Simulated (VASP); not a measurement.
# Sn2As (P-62m) in VASP: single point with PBE

Aim: the single point of Sn2As with PBE.

All numbers are computed with VASP 6.6.1; they aren't measurements. Logs are shortened: lines on timing, memory, paths and dates and some standing lists are left out, and cuts for length are marked.

### 1 Starting point

Symmetry: P-62m, No. 189, hexagonal system. Conventional cell: a = 7.178 Å, b = 7.178 Å, c = 4.198 Å, α = 90.00°, β = 90.00°, γ = 120.00°. Sn (site symmetry m2m) is surrounded by 4 As at 2.71 to 2.79 Å. Sn (site symmetry m2m) is surrounded by 5 As at 2.95 to 3.02 Å and 6 Sn at 3.18 to 3.33 Å. As (site symmetry -6) has 9 Sn at 2.71 to 3.02 Å as nearest neighbours. Around As (site symmetry -62m) lie 9 Sn at 2.79 to 2.95 Å.

The cell was built by a generator and needn't be a form met in nature.

### 2 Single point, PBE

File INCAR:

```
PREC = Accurate
ENCUT = 520
EDIFF = 1E-6
ISMEAR = 0
SIGMA = 0.1
LREAL = F
LASPH = T
NELM = 100
ALGO = Fast
ISIF = 2
LWAVE = F
LCHARG = T
GGA = PE
LELF = T
LVHAR = T
NBANDS = 60
```

File KPOINTS:

```
regular mesh
0
Gamma
  3 3 4
```

File POSCAR:

```
Sn2As
1.0
    7.1778930331      0.0000000000      0.0000000000
   -3.5889465166      6.2162377124      0.0000000000
    0.0000000000      0.0000000000      4.1977915117
Sn As
6 3
Direct
    0.2560050000      0.0000000000      0.0000000000
    0.7439950000      0.7439950000      0.0000000000
    0.0000000000      0.2560050000      0.0000000000
    0.5890050000      0.0000000000      0.5000000000
    0.4109950000      0.4109950000      0.5000000000
    0.0000000000      0.5890050000      0.5000000000
    0.3333333333      0.6666666667      0.0000000000
    0.6666666667      0.3333333333      0.0000000000
    0.0000000000      0.0000000000      0.5000000000
```

Potentials or basis: VASP PAW PBE potentials, release 64 (Sn_d, As).

The run is started by

```bash
$ cat potpaw_PBE.64/Sn_d/POTCAR potpaw_PBE.64/As/POTCAR > POTCAR
$ mpirun -np 1 vasp_std > vasp.out
```

OUTCAR:

```text
PREC = Accurate
   ENCUT = 520
   EDIFF = 1E-6
   ISMEAR = 0
   LREAL = F
   LASPH = T
   NELM = 100
   ISIF = 2
   GGA = PE

 ion  position               nearest neighbor table
   1  0.256  0.000  0.000-   7 2.71   8 2.71   9 2.79   9 2.79   4 3.18   4 3.18   2 3.18   3 3.18
                             6 3.33   6 3.33   5 3.33   5 3.33
   2  0.744  0.744  0.000-   7 2.71   8 2.71   9 2.79   9 2.79   5 3.18   5 3.18   1 3.18   3 3.18
                             6 3.33   6 3.33   4 3.33   4 3.33
   3  0.000  0.256  0.000-   8 2.71   7 2.71   9 2.79   9 2.79   6 3.18   6 3.18   1 3.18   2 3.18
                             5 3.33   5 3.33   4 3.33   4 3.33
   4  0.589  0.000  0.500-   9 2.95   8 3.02   8 3.02   7 3.02   7 3.02   1 3.18   1 3.18   3 3.33
                             3 3.33   2 3.33   2 3.33   6 3.76   5 3.76   6 3.76   5 3.76
   5  0.411  0.411  0.500-   9 2.95   8 3.02   8 3.02   7 3.02   7 3.02   2 3.18   2 3.18   3 3.33
                             3 3.33   1 3.33   1 3.33   6 3.76   6 3.76   4 3.76   4 3.76
   6  0.000  0.589  0.500-   9 2.95   7 3.02   7 3.02   8 3.02   8 3.02   3 3.18   3 3.18   2 3.33
                             2 3.33   1 3.33   1 3.33   5 3.76   4 3.76   5 3.76   4 3.76
   7  0.333  0.667  0.000-   1 2.71   3 2.71   2 2.71   6 3.02   6 3.02   4 3.02   4 3.02   5 3.02
                             5 3.02
   8  0.667  0.333  0.000-   3 2.71   1 2.71   2 2.71   4 3.02   4 3.02   6 3.02   6 3.02   5 3.02
                             5 3.02
   9  0.000  0.000  0.500-   1 2.79   1 2.79   2 2.79   2 2.79   3 2.79   3 2.79   4 2.95   5 2.95
                             6 2.95

  LATTYP: Found a hexagonal cell.
 ALAT       =     7.1778930331
 C/A-ratio  =     0.5848222441

  Lattice vectors:

 A1 = (   7.1778930331,   0.0000000000,   0.0000000000)
 A2 = (  -3.5889465166,   6.2162377124,   0.0000000000)
 A3 = (   0.0000000000,   0.0000000000,   4.1977915117)

Analysis of symmetry for initial positions (statically):
=====================================================================
 Subroutine PRICEL returns:
 Original cell was already a primitive cell.

 Routine SETGRP: Setting up the symmetry group for a
 hexagonal supercell.

 Subroutine GETGRP returns: Found 12 space group operations
 (whereof 12 operations were pure point group operations)
 out of a pool of 24 trial point group operations.

The static configuration has the point symmetry D_3h.

Analysis of symmetry for dynamics (positions and initial velocities):
=====================================================================
 Subroutine PRICEL returns:
 Original cell was already a primitive cell.

 Routine SETGRP: Setting up the symmetry group for a
 hexagonal supercell.

[... 115 lines left out ...]
   EMIN   =  10.00;   EMAX   =-10.00  energy-range for DOS
   EFERMI =   0.00;   METHOD = LEGACY
   ISMEAR =     0;   SIGMA  =   0.10  broadening in eV -4-tet -1-fermi 0-gaus
   EFERMI_NEDOS =   21; number of points for ismear=-14 and -15
   IALGO  =     68    algorithm
   IMIX   =      4    mixing-type and parameters
     AMIX     =   0.40;   BMIX     =  1.00
     AMIX_MAG =   1.60;   BMIX_MAG =  1.00
  volume/ion in A,a.u.               =      20.81       140.44
  Fermi-wavevector in a.u.,A,eV,Ry     =   1.323645  2.501326 23.837886  1.752035
  Thomas-Fermi vector in A             =   2.453238
   LORBIT       =      0    0 simple, 1 ext, 2 COOP (PROOUT), +10 PAW based schemes
   GGA     = PE    functional components
   LHFCALC =     F    Hartree Fock is set to
   AEXX    =    0.0000 exact exchange contribution
   IVDW    =     0    specifies the selected vdW correction
   LEPSILON=     F    determine dielectric tensor
   LRPA    =     F    only Hartree local field effects (RPA)
 non-spin polarized calculation
 RMM-DIIS sequential band-by-band and
 Gauss-broadening in eV      SIGMA  =   0.10
  energy-cutoff  :      520.00
  volume of cell :      187.30
 maximum number of plane-waves:      5064
 NGX is ok and might be reduce to    54
   NGX = 27   NGY = 27   NGZ = 15

 number of electron      98.9999986 magnetization

 Free energy of the ion-electron system (eV)
  ---------------------------------------------------
  ext. energy  EPLUGINS =         0.00000000
  ---------------------------------------------------
  free energy    TOTEN  =       -33.07026166 eV

  energy without entropy =      -33.03464736  energy(sigma->0) =      -33.05245451

 E-fermi :  10.1403     XC(G=0): -11.1952

 val. band max:       10.1337107777   @ k =   0.3333   0.3333   0.2500
 cond. band min:      10.2060583076   @ k =   0.3333   0.0000   0.0000
 fundamental gap:      0.0723475299
 Fermi energy:        10.1402515020

 k-point     1 :       0.0000    0.0000    0.0000
  band No.  band energies     occupation
      1     -11.9996      2.00000
      2     -11.9640      2.00000
      3     -11.9462      2.00000
      4     -11.9462      2.00000
      5     -11.9455      2.00000
      6     -11.9455      2.00000
[... 556 lines left out ...]
     59      14.7354      0.00000
     60      15.7155      0.00000

------------------------ aborting loop because EDIFF is reached ----------------------------------------

  FORCE on cell =-STRESS in cart. coord.  units (eV):
  Direction    XX          YY          ZZ          XY          YZ          ZX
  --------------------------------------------------------------------------------------
  -------------------------------------------------------------------------------------
  Total       26.0941873     26.0941873     20.5839888     -0.0000000      0.0000000      0.0000000
  in kB      223.2075581    223.2075581    176.0737684     -0.0000000      0.0000000      0.0000000
  external PRESSURE =     207.4962949 kB  Pullay stress =       0.0000000 kB

 VOLUME and BASIS-vectors are now :
 -----------------------------------------------------------------------------
  energy-cutoff  :      520.00
  volume of cell :      187.30
      direct lattice vectors                 reciprocal lattice vectors
     7.177893033  0.000000000  0.000000000     0.139316648  0.080434504  0.000000000
    -3.588946517  6.216237712  0.000000000     0.000000000  0.160869009  0.000000000
     0.000000000  0.000000000  4.197791512     0.000000000  0.000000000  0.238220502

 POSITION                                       TOTAL-FORCE (eV/Angst)
 -----------------------------------------------------------------------------------
      1.83758      0.00000      0.00000         0.268576     -0.000000      0.000000
      2.67016      4.62485      0.00000        -0.134288     -0.232594      0.000000
     -0.91879      1.59139      0.00000        -0.134288      0.232594     -0.000000
      4.22781      0.00000      2.09890        -0.170896     -0.000000      0.000000
      1.47504      2.55484      2.09890         0.085448      0.148000      0.000000
     -2.11391      3.66140      2.09890         0.085448     -0.148000      0.000000
     -0.00000      4.14416      0.00000         0.000000     -0.000000      0.000000
      3.58895      2.07208      0.00000         0.000000      0.000000      0.000000
      0.00000      0.00000      2.09890         0.000000      0.000000      0.000000
 -----------------------------------------------------------------------------------
    total drift:                                0.000002      0.000003      0.000001

  FREE ENERGIE OF THE ION-ELECTRON SYSTEM (eV)
  ---------------------------------------------------
  free  energy   TOTEN  =       -33.0702616593 eV

  energy  without entropy=      -33.0346473628  energy(sigma->0) =      -33.05245451
```

OSZICAR:

```text
N       E                     dE             d eps       ncg     rms          rms(c)
DAV:   1     0.118626935492E+04    0.11863E+04   -0.45642E+04  1152   0.254E+03
DAV:   2     0.185722776824E+03   -0.10005E+04   -0.97884E+03  1080   0.719E+02
DAV:   3    -0.159198516955E+02   -0.20164E+03   -0.19408E+03  1152   0.237E+02
DAV:   4    -0.327958321394E+02   -0.16876E+02   -0.16297E+02  1304   0.677E+01
DAV:   5    -0.334178975244E+02   -0.62207E+00   -0.61466E+00  1240   0.127E+01    0.713E+00
RMM:   6    -0.331093499719E+02    0.30855E+00   -0.62740E-01  1282   0.371E+00    0.417E+00
RMM:   7    -0.330749113395E+02    0.34439E-01   -0.37746E-01  1297   0.223E+00    0.942E-01
RMM:   8    -0.330670908462E+02    0.78205E-02   -0.79572E-02  1392   0.183E+00    0.138E-01
RMM:   9    -0.330700160638E+02   -0.29252E-02   -0.41882E-02  1818   0.949E-01    0.182E-01
RMM:  10    -0.330702490616E+02   -0.23300E-03   -0.27007E-03  1815   0.233E-01    0.136E-01
RMM:  11    -0.330702599362E+02   -0.10875E-04   -0.36694E-04  1455   0.125E-01    0.703E-02
RMM:  12    -0.330702633980E+02   -0.34618E-05   -0.15556E-04  1814   0.619E-02    0.220E-02
RMM:  13    -0.330702624749E+02    0.92308E-06   -0.21428E-05  1594   0.224E-02    0.124E-02
RMM:  14    -0.330702616593E+02    0.81567E-06   -0.59899E-06  1056   0.135E-02
   1 F= -.33070262E+02 E0= -.33052455E+02  d E =-.356143E-01
```

Wall time 2.3 min (1 thread of Intel Xeon Platinum 8488C (Sapphire Rapids), shared host); peak memory 0.32 GiB.

What came out:

| Item | Value |
| --- | --- |
| Free energy | -33.0703 eV |
| Pressure | 20.7 GPa |
| Largest force | 0.269 eV/Å |
| Band gap on the k mesh | none (metal or under the smearing width) |

Forces in eV/Å, atoms in the order of the input:
```
Sn   0.269  0.000  0.000
Sn  -0.134 -0.233  0.000
Sn  -0.134  0.233  0.000
Sn  -0.171  0.000  0.000
Sn   0.085  0.148  0.000
Sn   0.085 -0.148  0.000
As   0.000  0.000  0.000
As   0.000  0.000  0.000
As   0.000  0.000  0.000
```

Caveat: the k mesh is coarse (spacing up to 0.37 Å⁻¹), so the values aren't converged; so large a pressure means that the cell lies far from this level's equilibrium, or that cutoff or potentials fall short.
